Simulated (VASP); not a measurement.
Input:

Al$_{3}$V is taken in the tetragonal space group I4/mmm (No. 139), Pearson symbol tI8. Cell: a = b = 3.736 Å, c = 8.242 Å, α = β = γ = 90.00°. Al1 on 2b is surrounded by 4 V at 2.642 Å and 8 Al at 2.781 Å (cuboctahedral). Al2 on 4d is surrounded by 4 Al at 2.642 Å and 4 Al at 2.781 Å and 4 V at 2.781 Å (cuboctahedral). V on 2a is surrounded by 4 Al at 2.642 Å and 8 Al at 2.781 Å and 4 V at 3.736 Å. (Neighbours: up to the widest gap in distance over summed covalent radii, below 1.35, at either atom.)
(The calculation used a cell of 4 atoms; values per cell refer to that cell.)

Computed with PBEsol GGA, VASP's PBE PAW potentials (set 64) (plane waves; VASP). Numerical set-up: 480 eV cut-off, 10×10×10 Γ-centred mesh, first-order Methfessel-Paxton smearing of 0.10 eV, potentials Al V_sv.

Each relaxation starts from this cell; other phases were not tried.

The cell is relaxed at 5 GPa. What happens?

The volume per atom goes from 14.38 to 13.89 Å³ (-3.4 %), and the cell becomes a = b = 3.694 Å, c = 8.145 Å, α = β = γ = 90.00°, space group I4/mmm.

The cell is relaxed at 15 GPa. What happens?

The volume per atom goes from 14.38 to 13.08 Å³ (-9.0 %), and the cell becomes a = 3.6211 Å, b = 3.6211 Å, c = 7.9807 Å, α = 90.00°, β = 90.00°, γ = 90.00°, space group I4/mmm.

Failed runs are left out, and for metals the shear rows, which the mesh's noise covers.

The structure comes from a computed database's Al3V entry (I4/mmm); how it stands against other phases isn't given here. The run is not spin-polarised, so no magnetic state was tried.
